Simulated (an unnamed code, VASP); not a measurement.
# Cross-check of TiS2 between VASP and the unnamed code

One calculation is typed for both programs; each brings its own data sets. How far apart do they land? The cell is taken from a series of runs on this material, whose earlier steps may have relaxed, scaled, displaced or heated it; both programs get it as it stands.

Program: the unnamed code. Level of theory: plane waves, with VASP 6.6.1 beside it; LDA. Results are calculated unless marked as measured.

## (1) The structure

The cell holds 3 atoms: 1 Ti and 2 S. Cell: a = 3.353 Å, b = 3.353 Å, c = 29.504 Å, α = 90.0°, β = 90.0°, γ = 120.0°. Vacuum lies along c.

## (2) the unnamed code: zone-centre phonons, LDA

The unnamed code runs on its PAW soft_1 files.

Second derivatives magnify differences that forces hide, and they need a tight electronic threshold.

File input.yaml:

```yaml
crystal:
  lattice:
    - [3.3533006683, 0.0, 0.0]
    - [-1.6766503342, 2.9040435652, 0.0]
    - [0.0, 0.0, 29.504]
  atoms:
    - { symbol: Ti, position: [0.0, 0.0, 0.3389370933] }
    - { symbol: S, position: [0.3333333333, 0.6666666667, 0.3864154637] }
    - { symbol: S, position: [0.6666666667, 0.3333333333, 0.2914587229] }
  periodic: [true, true, false]
kpoints:
  mp_grid: { grid: [15, 15, 1] }
hamiltonian:
  xc: lda
  pseudopotentials: { kind: paw, paw: { folder: soft_1 }, xc_functional: pbe }
scf:
  occupations: { method: methfessel_paxton, width: 0.2 }
output:
  eigenvalues: true
phonons:
  method: dfpt
```

On the command line:

```bash
$ dft run input.yaml --threads 4 --pin off --max-ram 16384MiB --backend cpu --events-out ev --progress --plain --runs-dir out
```

Numbers of over 12 decimals in the logs are rounded to 6 here.

Output:

```text
Warning: crystal.symmetry: narrowed to the stabiliser of the run's FFT grids — unitary ops 12 → 6. A phonons.method: dfpt run fills in the rows of the dynamical matrix that it does not solve by its symmetry operations, which is exact only for operations that map its FFT grids onto themselves: filled in by any other, the frequencies could depend on the order in which like atoms are typed, or, by more than the grids' own error, on where the crystal sits among the grids' points. Excluded: 6 operations. The run can therefore solve more perturbations, solve them on more k-points, or both, and cost more. [rest of the remark cut]
Engine: dft, aarch64-unknown-linux-gnu
Pseudopotentials: kind: paw
Pseudopotential: Ti, paw, valence charge 12, recommended cutoff 420 eV (normal), soft_1/Ti.paw
Pseudopotential: S, paw, valence charge 6, recommended cutoff 420 eV (normal), soft_1/S.paw
Functional definition: SPW92
  exchange = slater_x
  correlation = pw_c
Crystal: 3 atoms, lattice volume = 287.314 Å³
Basis set: ecut = 420 eV, 5667 PW (Γ), exchange–correlation on 48×48×400 points (8 copies of the dense FFT grid, shifted against one another)
Bands: 16, of which v1, the nominal top of the filled ones, is band 12 counted from 1 (11 counted from 0)
Symmetry: 12 space group operations
k-points: 64 of 225 (irreducible under 2 space group operations, time reversal used)
Non-local potential: Ti, projectors of the file, l = 0: 3, l = 1: 2, l = 2: 3, l = 3: 1
Non-local potential: S, projectors of the file, l = 0: 2, l = 1: 2, l = 2: 1
PAW form: soft (Blöchl's): semilocal exchange-correlation on the pseudo side does not see the compensation charge
PAW frozen core: Ti, regenerated for the run's functional, and the local potential with it (the file was generated under x = pbe(κ = 0.804, μ = 0.219515), c = pbe(β = 0.066725))
PAW frozen core: S, regenerated for the run's functional, and the local potential with it (the file was generated under x = pbe(κ = 0.804, μ = 0.219515), c = pbe(β = 0.066725))
PAW one-centre angular grid: Ti, 590 points (default); XC on 64 Gauss nodes
PAW one-centre angular grid: S, 110 points (default); XC on 64 Gauss nodes
Initial density: superposition of atomic densities (neutral atoms: chi_scale 0, normalization atom)
Initial wavefunctions: pseudopotential atomic-orbital guess
Functional: x = slater, c = lda
SCF iter   1: F=—  HF=-4194.254486 eV  |F-HF|=—  |Δ(HF+E_count)|=         —  Δρ=3.00e-2  dr2=3.28e0  ethr=3.10e-3  ⟨swp⟩=15.9  Hψ=10561  notcnv=0
preconditioner: auto → none  [insulator: Δε(μ)=0.740 eV  Ē_g=7.837 eV  σ=0.200 eV  W_gap=1.03  n_scr=16 (ndim 8)  ℏωp=8.8 eV  f_vac=0.763  D(μ)=-0.01/eV (n_scr^D=0)  ε∞_Penn≈2.3]
SCF iter   2: F=—  HF=-4194.146313 eV  |F-HF|=—  |Δ(HF+E_count)|=   1.08e-1  S|Δr|=    0.00e0  Δρ=4.10e-2  dr2=8.40e0  ethr=3.10e-3  ⟨swp⟩=4.8  Hψ=3489  notcnv=0  recentre
preconditioner: auto → LDOS  [metal: Δε(μ)=0.038 eV  Ē_g=6.265 eV  σ=0.200 eV  W_gap=0.16  n_scr=16 (ndim 8)  ℏωp=8.8 eV  f_vac=0.770  D(μ)=1.86/eV (n_scr^D=10)  β→1.0]
SCF iter   3: F=—  HF=-4193.474568 eV  |F-HF|=—  |Δ(HF+E_count)|=   6.72e-1  S|Δr|=    0.00e0  Δρ=1.43e-2  dr2=7.26e-1  ethr=3.10e-3  ⟨swp⟩=4.7  Hψ=3045  notcnv=0  defer=1
SCF iter   4: F=—  HF=-4193.306950 eV  |F-HF|=—  |Δ(HF+E_count)|=   1.68e-1  S|Δr|=    0.00e0  Δρ=2.12e-3  dr2=1.23e-2  ethr=3.03e-3  ⟨swp⟩=3.0  Hψ=2165  notcnv=0
SCF iter   5: F=—  HF=-4193.306667 eV  |F-HF|=—  |Δ(HF+E_count)|=   2.83e-4  S|Δr|=    0.00e0  Δρ=7.63e-4  dr2=1.35e-3  ethr=5.14e-5  ⟨swp⟩=3.1  Hψ=2234  notcnv=0
SCF iter   6: F=—  HF=-4193.306431 eV  |F-HF|=—  |Δ(HF+E_count)|=   2.35e-4  S|Δr|=    0.00e0  Δρ=1.97e-4  dr2=7.92e-5  ethr=5.63e-6  ⟨swp⟩=3.6  Hψ=2443  notcnv=0
SCF iter   7: F=—  HF=-4193.306446 eV  |F-HF|=—  |Δ(HF+E_count)|=   1.47e-5  S|Δr|=    0.00e0  Δρ=1.37e-5  dr2=2.02e-6  ethr=3.30e-7  ⟨swp⟩=2.7  Hψ=2207  notcnv=0
SCF iter   8: F=—  HF=-4193.306353 eV  |F-HF|=—  |Δ(HF+E_count)|=   9.30e-5  S|Δr|=    0.00e0  Δρ=5.53e-6  dr2=9.23e-8  ethr=8.43e-9  ⟨swp⟩=3.2  Hψ=2042  notcnv=0
SCF iter   9: F=—  HF=-4193.306353 eV  |F-HF|=—  |Δ(HF+E_count)|=   7.63e-8  S|Δr|=    0.00e0  Δρ=4.44e-7  dr2=4.80e-10  ethr=3.85e-10  ⟨swp⟩=3.1  Hψ=2126  notcnv=0
SCF iter  10: F=—  HF=-4193.306353 eV  |F-HF|=—  |Δ(HF+E_count)|=   4.24e-9  S|Δr|=    0.00e0  Δρ=1.04e-7  dr2=1.97e-11  ethr=2.00e-12  ⟨swp⟩=4.0  Hψ=2708  notcnv=0
SCF iter  11: F=-4193.306353 eV  HF=-4193.306353 eV  |F-HF|=1.09e-11  |Δ(HF+E_count)|=  6.02e-10  S|Δr|=    0.00e0  Δρ=3.04e-8  dr2=3.58e-12  ethr=1.00e-12  ⟨swp⟩=13.8  Hψ=8505  notcnv=0
SCF 1 converged in 11 iterations: F = -4193.306353 eV  dr2 = 3.58e-12
  greatest PAW one-centre occupation: 0.998 electrons in one spin orbital (limit 2), on the Ti atom at site 0 (counted from 0), in its partial waves of l = 0
DFPT response loops at Γ: preconditioner auto → none (partly filled bands, converged f_vac=0.772); β = 0.50; Broyden in place of MSR1
SCF converged after 11 iterations
Stability not checked: this state was not tested for a lower state beside it, because cold or Methfessel-Paxton smearing, or corrected tetrahedra, fill the levels in a way that the test cannot read (fill_not_monotonic; see scf.lower_state_search)
Free energy (F): -4193.306353 eV
Harris-Foulkes:  -4193.306353 eV  (|F-HF|=1.09e-11)
Internal energy: -4193.309248 eV  (E = F + TS)
E sigma→0 (E₀):  -4193.307077 eV
Entropy (-TS):   0.002895 eV (0.965 meV/atom)
Fermi energy:    -5.950021 eV
Step filling:    the computed levels leave a gap of 0.0000 eV = 0.0 smearing widths at the electron count; against every level under it full and every level over it empty, smearing changes F+E_penalty+E_count by +0.254 meV and its σ→0 estimate by -0.470 meV
--- Per-component energies (eV) ---
  E_band       = -541.521671
  E_kinetic    = 492.252247
  E_local      = -33880.098840  (includes V_loc(G=0)·N_el)
  E_nonlocal   = 134.840694
  E_hartree    = 16608.192729
  E_xc         = -292.014916
  E_vxc        = -311.528173  (∫ρ·V_xc dr)
  E_paw        = -2146.497744  (= ΣΔE_a)
  E_vpaw       = -193.372892  (= ΣTr[D̂ρ^β])
  E_aug_tail   = -0.000075  (compensation charges beyond the density's cutoff)
  E_ewald      = 14889.384312
  E_core_change = 0.632346  (= ΣΔE_core)
  E_smearing   = 0.002895  (= −TS)
  E_closure    = -0.000000  (closes the sum)
  Σ components = -4193.306353   (vs F -4193.306353, Δ=0.00e0)
--- Band table (eV; the first three rows and the last of 64) ---
  k-point 0: bands = [... 8 lower, -8.7721, -7.4092, -5.7855, -5.7855, -5.4986, -5.4986, -4.8394, -2.0368]
  k-point 1: bands = [... 8 lower, -8.7503, -7.2443, -6.3604, -6.1504, -5.3087, -5.1434, -4.7134, -2.2690]
  k-point 2: bands = [... 8 lower, -8.6939, -7.2696, -6.9717, -6.5873, -5.3215, -4.7443, -4.4650, -2.6896]
  k-point 63: bands = [... 8 lower, -8.9836, -8.8488, -8.5727, -7.6114, -4.9857, -4.4120, -4.0965, -2.9794]
--- Phonons (Γ-DFPT): 6 representative perturbations + reference, on 64 of 225 k-points (Σ response iterations 28) ---
  ASR residual: 5.544e-5 → 0.000e0 eV/Å²; symmetrization residual: 2.012e-5 eV/Å²
  The last average, over the group as it would stand without the narrowing to the FFT grids, took up to 1.432e-6 eV/Å² of the zone centre's force constants
  ASR residual per site (eV/Å²): 3.14e-5 5.54e-5 4.37e-5
  Γ frequencies (cm⁻¹): 0.00 0.00 0.00 178.72 178.72 246.29 246.29 331.66 380.63
  non-analytic LO–TO correction: not included (Born effective charges unavailable; polar crystals: no LO–TO splitting at Γ)
```

Wall time 63 s (4 threads of Arm Neoverse V1, shared host); peak memory 1.3 GiB.

In the SCF lines HF is the Harris–Foulkes energy and dr2 the Hartree energy of the density residual, in eV; the loop may stop once dr2 is under the threshold and the program's other checks hold. Hψ counts applications of the Hamiltonian.

(Part 1 of 2 ends here.)

[Lines on the potential files, build, host, timing and source positions are cut from VASP's logs without a mark.]

[Logs are printed without paths, hosts, clocks, repeated set-up lines and the standing remarks that a program may print on its own settings, such as how far it seeks lower states.]

[Hosts, paths, dates, database ids (printed as entryN), source tags and the programs' standing remarks are cut or masked in the printed files.]

[VASP runs that did not converge can be left out without a line of their own.]
